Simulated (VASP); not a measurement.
Computed with PBEsol GGA, VASP's PBE PAW potentials (set 64) (plane waves; VASP 6.6.1).

VASP input:

INCAR:
```
# general
SYSTEM   =  BeCo
PREC     =  Accurate
ENCUT    =  300   # plane-wave cut-off (eV)
LREAL    =  F
LASPH    =  T   # aspherical one-centre terms

# electronic loop
EDIFF    =  1E-6   # SCF stop (eV)
NELM     =  100   # most electronic steps
ALGO     =  Normal   # blocked Davidson
LMAXMIX  =  4

# smearing
ISMEAR   =  -1
SIGMA    =  0.1

# functional
GGA      =  PS   # PBEsol

# spin
ISPIN    =  2   # spin-polarised

# ions
ISIF     =  2

# output
LWAVE    =  F
LCHARG   =  F
LORBIT   =  11   # lm-projected
```

File KPOINTS:
```
Automatic mesh
0
Gamma
9 9 9
0 0 0
```

File POSCAR:
```
BeCo
1
    2.5717500000     0.0000000000     0.0000000000
    0.0000000000     2.5717500000     0.0000000000
    0.0000000000     0.0000000000     2.5717500000
Be Co
1 1
Direct
  0.0000000000   0.0000000000   0.0000000000
  0.5000000000   0.5000000000   0.5000000000
```

POTCAR, in this order: Be Co (PBE.64 set). Program: vasp_std. The INCAR's line for the spin-polarised start is left out here.

At this cut-off the stress carries a Pulay error, which pulls relaxed volumes low. The run has a spin-polarised start.

Q: What does the run give for the energy per atom (σ→0), cell moment, pressure, band gap (on the k-mesh)?

A: 
| Item | Result |
|---|---|
| energy per atom (σ→0) | -6.196 eV/atom |
| cell moment | 0.30 μB |
| band gap (on the k-mesh) | none (metal, semimetal or under 0.01 eV) |
| pressure | -1.28 GPa |

### OSZICAR
```
...
DAV:   8    -0.124419014189E+02    0.47040E-01   -0.32933E-01  1819   0.565E+00    0.156E+00
DAV:   9    -0.124306145131E+02    0.11287E-01   -0.18990E-02  2173   0.129E+00    0.102E+00
DAV:  10    -0.124251524714E+02    0.54620E-02   -0.15708E-02  2165   0.108E+00    0.227E-01
DAV:  11    -0.124252507160E+02   -0.98245E-04   -0.38693E-04  1693   0.200E-01    0.551E-02
DAV:  12    -0.124252255406E+02    0.25175E-04   -0.36955E-05  2241   0.498E-02    0.350E-02
DAV:  13    -0.124252208757E+02    0.46649E-05   -0.27862E-06  1675   0.207E-02    0.637E-03
DAV:  14    -0.124252199393E+02    0.93634E-06   -0.14319E-06   857   0.118E-02
   1 F= -.12425220E+02 E0= -.12392809E+02  d E =-.648215E-01  mag=     0.2991
```

The structure comes from a computed database's BeCo entry (Pm-3m); how it stands against other phases isn't given here. The cell was not relaxed at this level.
